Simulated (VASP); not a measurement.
Input:

```xyz
12
Lattice="4.1834 0.0000 0.0000 -2.0917 3.6229 0.0000 0.0000 0.0000 28.4084" Properties=species:S:1:pos:R:3 pbc="T T T"
Cd     0.0000     0.0000     0.0000
Cd     2.0917     1.2076    21.3049
Cd     0.0000     2.4153     7.1035
Cd     0.0000     0.0000    14.2042
I      0.0000     0.0000     8.7830
I      0.0000     0.0000    19.6254
I      2.0917     1.2076    12.5310
I      0.0000     2.4153    15.8775
I      0.0000     2.4153    22.9861
I      2.0917     1.2076     5.4223
I      2.0917     1.2076    26.7352
I      0.0000     2.4153     1.6733
```

The numbers are results of PBE0 hybrid, VASP's PBE PAW potentials (set 64) (plane waves; VASP 6.6.1), not measurements. Run with 300 eV cut-off, 3×3×1 Γ-centred mesh, Gaussian smearing of 0.010 eV, potentials Cd I.

At this cut-off the stress carries a Pulay error, which pulls relaxed volumes low.

Question: Give the stress tensor in GPa (positive for a compressed cell).

Answer: 
```
1.90  0.00  0.00
0.00  1.90  0.00
0.00  0.00  2.29
```
The pressure is its mean diagonal, 2.03 GPa.

The structure comes from a computed database's CdI2 entry; how it stands against other phases isn't given here. The cell was not relaxed at this level. The k-mesh is coarse (spacing up to 0.58 per Å, 2π included), so the numbers may not be converged in it.
